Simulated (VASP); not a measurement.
Output of a VASP run:

### OUTCAR
```
 ion  position               nearest neighbor table
   1  0.667  0.333  0.500-   2 2.55   3 2.55   2 2.55   3 2.55   2 2.55   3 2.55
   2  0.333  0.667  0.415-   1 2.55   1 2.55   1 2.55
   3  0.333  0.667  0.585-   1 2.55   1 2.55   1 2.55
  LATTYP: Found a hexagonal cell.
 ALAT       =     3.3199438090
 C/A-ratio  =     5.9224428161
 Subroutine PRICEL returns:
 Original cell was already a primitive cell.
 Subroutine GETGRP returns: Found 12 space group operations
The static configuration has the point symmetry D_3h.
The dynamic configuration has the point symmetry D_3h.
 Subroutine INISYM returns: Found 12 space group operations
 Subroutine IBZKPT returns following result:
 Found      8 irreducible k-points:

 Following reciprocal coordinates:
            Coordinates               Weight
  0.000000  0.000000  0.000000      1.000000
  0.142857  0.000000  0.000000      6.000000
  0.285714 -0.000000  0.000000      6.000000
  0.428571  0.000000  0.000000      6.000000
  0.142857  0.142857  0.000000      6.000000
  0.285714  0.142857  0.000000     12.000000
  0.428571  0.142857  0.000000      6.000000
  0.285714  0.285714  0.000000      6.000000
   k-points           NKPTS =      8   k-points in BZ     NKDIM =      8   number of bands    NBANDS=     17
   number of dos      NEDOS =    301   number of ions     NIONS =      3
   total plane-waves  NPLWV =  73728
   dimension x,y,z NGX =    24 NGY =   24 NGZ =  128
   dimension x,y,z NGXF=    48 NGYF=   48 NGZF=  256
   ions per type =               1   2
   PREC   = accura    normal or accurate (medium, high low for compatibility)
   ISTART =      0    job   : 0-new  1-cont  2-samecut
   ICHARG =      2    charge: 1-file 2-atom 10-const
   ISPIN  =      1    spin polarized calculation?
   LNONCOLLINEAR =      F non collinear calculations
   LSORBIT =      F    spin-orbit coupling
   INIWAV =      1    electr: 0-lowe 1-rand  2-diag
   ENCUT  =  400.0 eV  29.40 Ry    5.42 a.u.   5.41  5.41 32.06*2*pi/ulx,y,z
   NELM   =    100;   NELMIN=  2; NELMDL= -5     # of ELM steps
   EDIFF  = 0.1E-05   stopping-criterion for ELM
   LREAL  =      F    real-space projection
   NLSPLINE    = F    spline interpolate recip. space projectors
   LMAXMIX     =    6 max onsite mixed and CHGCAR
   VOSKOWN=      0    Vosko Wilk Nusair interpolation
   EDIFFG = 0.1E-04   stopping-criterion for IOM
   NSW    =      0    number of steps for IOM
   NBLOCK =      1;   KBLOCK =      1    inner block; outer block
   IBRION =     -1    ionic relax: 0-MD 1-quasi-New 2-CG
   NFREE  =      0    steps in history (QN), initial steepest desc. (CG)
   ISIF   =      2    stress and relaxation
   ISYM   =      2    0-nonsym 1-usesym 2-fastsym
   TEIN   =    0.0    initial temperature
   TEBEG  =    0.0;   TEEND  =   0.0 temperature during run
   SMASS  =  -3.00    Nose mass-parameter (am)
   PSTRESS=    0.0 pullay stress
   NELECT =      26.0000    total number of electrons
   EFERMI =   0.00;   METHOD = LEGACY
   ISMEAR =     0;   SIGMA  =   0.05  broadening in eV -4-tet -1-fermi 0-gaus
   IALGO  =     38    algorithm
   LDIAG  =      T    sub-space diagonalisation (order eigenvalues)
   IMIX   =      4    mixing-type and parameters
     AMIX     =   0.40;   BMIX     =  1.00
     AMIX_MAG =   1.60;   BMIX_MAG =  1.00
     AMIN     =   0.10
   GGA     = PE    functional components
   VOSKOWN =     0    Vosko Wilk Nusair interpolation
   LHFCALC =     F    Hartree Fock is set to
   LHFONE  =     F    Hartree Fock one center treatment
   AEXX    =    0.0000 exact exchange contribution
   IVDW    =     0    specifies the selected vdW correction
   LEPSILON=     F    determine dielectric tensor
   LRPA    =     F    only Hartree local field effects (RPA)
  energy-cutoff  :      400.00
  volume of cell :      187.68
      direct lattice vectors                 reciprocal lattice vectors
     3.319943809  0.000000000  0.000000000     0.301209917  0.173903598  0.000000000
    -1.659971905  2.875156157  0.000000000     0.000000000  0.347807196  0.000000000
     0.000000000  0.000000000 19.662177362     0.000000000  0.000000000  0.050859067
...
```

**OSZICAR**
```
       N       E                     dE             d eps       ncg     rms          rms(c)
DAV:   1     0.161023332457E+03    0.16102E+03   -0.12340E+04   336   0.999E+02
DAV:   2    -0.102839556834E+02   -0.17131E+03   -0.16931E+03   377   0.245E+02
DAV:   3    -0.224618577763E+02   -0.12178E+02   -0.12151E+02   382   0.661E+01
DAV:   4    -0.226443165475E+02   -0.18246E+00   -0.18203E+00   351   0.884E+00
DAV:   5    -0.226483295090E+02   -0.40130E-02   -0.40089E-02   375   0.134E+00    0.203E+01
DAV:   6    -0.218425421689E+02    0.80579E+00   -0.65207E+00   313   0.171E+01    0.692E+00
DAV:   7    -0.217248554528E+02    0.11769E+00   -0.26395E+00   300   0.846E+00    0.411E+00
DAV:   8    -0.216259491264E+02    0.98906E-01   -0.50898E-01   316   0.479E+00    0.655E-01
DAV:   9    -0.216247415044E+02    0.12076E-02   -0.26189E-02   357   0.102E+00    0.465E-01
DAV:  10    -0.216235116351E+02    0.12299E-02   -0.47361E-03   359   0.529E-01    0.803E-02
DAV:  11    -0.216232306381E+02    0.28100E-03   -0.64181E-04   341   0.171E-01    0.592E-02
DAV:  12    -0.216231848355E+02    0.45803E-04   -0.24513E-04   349   0.733E-02    0.175E-02
DAV:  13    -0.216232980728E+02   -0.11324E-03   -0.10284E-04   346   0.456E-02    0.242E-02
DAV:  14    -0.216234626263E+02   -0.16455E-03   -0.40492E-05   339   0.266E-02    0.662E-03
DAV:  15    -0.216235059694E+02   -0.43343E-04   -0.40770E-06   296   0.104E-02    0.409E-03
DAV:  16    -0.216235460592E+02   -0.40090E-04   -0.45148E-06   301   0.695E-03    0.416E-03
DAV:  17    -0.216235589656E+02   -0.12906E-04   -0.22344E-06   270   0.424E-03    0.989E-04
DAV:  18    -0.216235667652E+02   -0.77996E-05   -0.36861E-07   237   0.282E-03    0.618E-04
DAV:  19    -0.216235809047E+02   -0.14140E-04   -0.95304E-07   243   0.244E-03    0.109E-03
DAV:  20    -0.216235845444E+02   -0.36397E-05   -0.17536E-07   238   0.139E-03    0.416E-04
DAV:  21    -0.216235861289E+02   -0.15845E-05   -0.73232E-08   217   0.621E-04    0.708E-05
DAV:  22    -0.216235865508E+02   -0.42192E-06   -0.16353E-08   175   0.289E-04
   1 F= -.21623587E+02 E0= -.21623587E+02  d E =-.308349E-14
```

OUTCAR:
```
------------------------ aborting loop because EDIFF is reached ----------------------------------------
  FORCE on cell =-STRESS in cart. coord.  units (eV):
  Direction    XX          YY          ZZ          XY          YZ          ZX
  --------------------------------------------------------------------------------------
  Total        0.0519471      0.0519471      0.0154330      0.0000000      0.0000000      0.0000000
  in kB        0.4434532      0.4434534      0.1317458      0.0000000      0.0000000      0.0000000
  external PRESSURE =       0.3395508 kB  Pullay stress =       0.0000000 kB
  volume of cell :      187.68
      direct lattice vectors                 reciprocal lattice vectors
     3.319943809  0.000000000  0.000000000     0.301209917  0.173903598  0.000000000
    -1.659971905  2.875156157  0.000000000     0.000000000  0.347807196  0.000000000
     0.000000000  0.000000000 19.662177362     0.000000000  0.000000000  0.050859067
 POSITION                                       TOTAL-FORCE (eV/Angst)
 -----------------------------------------------------------------------------------
      1.65997      0.95838      9.83109        -0.000000      0.000000      0.000000
     -0.00000      1.91677      8.15086         0.000000     -0.000000     -0.011771
     -0.00000      1.91677     11.51132         0.000000      0.000000      0.011771
 -----------------------------------------------------------------------------------
    total drift:                               -0.000799      0.000455      0.000000
  FREE ENERGIE OF THE ION-ELECTRON SYSTEM (eV)
  ---------------------------------------------------
  free  energy   TOTEN  =       -21.6235865508 eV

  energy  without entropy=      -21.6235865508  energy(sigma->0) =      -21.62358655
```
(Selected blocks of OUTCAR.)

### POSCAR
```
WSe2
1
    3.3199438090     0.0000000000     0.0000000000
   -1.6599719045     2.8751561569     0.0000000000
    0.0000000000     0.0000000000    19.6621773616
W Se
1 2
Direct
  0.6666670000   0.3333330000   0.5000000000
  0.3333330000   0.6666670000   0.4145449526
  0.3333330000   0.6666670000   0.5854550474
```

Reconstruct the remaining input files.

Several could match; the one computed here: the input of the run itself, PBE GGA, plane waves, VASP's PBE PAW potentials (set 64).

KPOINTS:
```
Automatic
0
G
 7 7 1
```

### INCAR
```
! general
SYSTEM  = WSe2
PREC    = Accurate
ENCUT   = 400
LREAL   = .False.
LASPH   = .True.   ! aspherical one-centre terms

! electronic loop
EDIFF   = 1E-6   ! SCF stop (eV)
NELM    = 100
ALGO    = Normal   ! blocked Davidson
LMAXMIX = 6   ! l cut-off of mixed one-centre charges

! smearing
ISMEAR  = 0
SIGMA   = 0.05   ! width (eV)

! functional
GGA     = PE   ! PBE

! output
LWAVE   = .False.
LCHARG  = .True.
```

POTCAR, in this order: W_sv Se (PBE.64 set). Program: vasp_std.

The cell holds a wide vacuum, so values per volume refer to the whole cell.

The cell is a sheet with vacuum, built from a generated structure.
